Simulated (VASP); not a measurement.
A convergence study with VASP on Zn (space group no. 194 when undisturbed): a few settings are varied, all else stays as given below, so the limit is that of these other settings. One atom is moved off its site, so that forces are finite. All meshes are shifted by half a step along each axis, which breaks the hexagonal symmetry of the mesh, and the values scatter from one mesh to the next.

```
CELL_PARAMETERS angstrom
      1.33665    -2.31515     0.00000
      1.33665     2.31515     0.00000
      0.00000     0.00000     4.97475
ATOMIC_POSITIONS crystal
  Zn 0.33333 0.66667 0.26005
  Zn 0.66667 0.33333 0.75000
```

Method: PBE GGA, VASP's PBE PAW potentials (set 64) (plane waves; VASP 6.6.1). The last row used: 300 eV cut-off, 22×22×11 Γ-centred mesh shifted by (0.5, 0.5, 0.5), Gaussian smearing of 0.10 eV, potentials Zn.

```tsv
setting	E (eV/atom)	pressure (GPa)	largest force (eV/Å)	irreducible k-points
2×2×1 mesh	-2.2913	-7.47	0.286	2
3×3×2 mesh	-1.1092	-1.91	0.137	6
4×4×2 mesh	-1.0849	-1.98	0.098	10
5×5×2 mesh	-1.0925	-0.72	0.121	15
5×5×3 mesh	-1.0931	-0.82	0.121	24
6×6×3 mesh	-1.1016	-0.92	0.114	33
7×7×3 mesh	-1.0660	-0.72	0.107	44
7×7×4 mesh	-1.0909	-0.84	0.118	56
8×8×4 mesh	-1.1145	-0.99	0.113	72
9×9×4 mesh	-1.1087	-0.93	0.103	90
10×10×5 mesh	-1.1012	-0.82	0.123	140
11×11×5 mesh	-1.1155	-0.96	0.113	168
12×12×6 mesh	-1.1059	-1.03	0.104	234
13×13×7 mesh	-1.1018	-0.86	0.105	322
15×15×7 mesh	-1.1059	(withheld)	0.111	424
16×16×8 mesh	-1.1050	-0.88	0.111	544
18×18×9 mesh	-1.1071	-0.93	0.109	774
20×20×10 mesh	-1.1076	-0.95	0.109	1050
22×22×11 mesh	-1.1056	-0.91	0.107	1397
```

**Question.** Estimate the withheld pressure, to within the scatter of the denser meshes.

**Answer.** 
- 15×15×7 mesh, pressure (GPa): -0.94

Left out are rungs that failed or repeat a setting and relaxations that didn't move; long series are thinned to 24 rows.

The structure is a typed Zn crystal (space group no. 194). The cell was not relaxed at this level, it is distorted from the ideal structure.
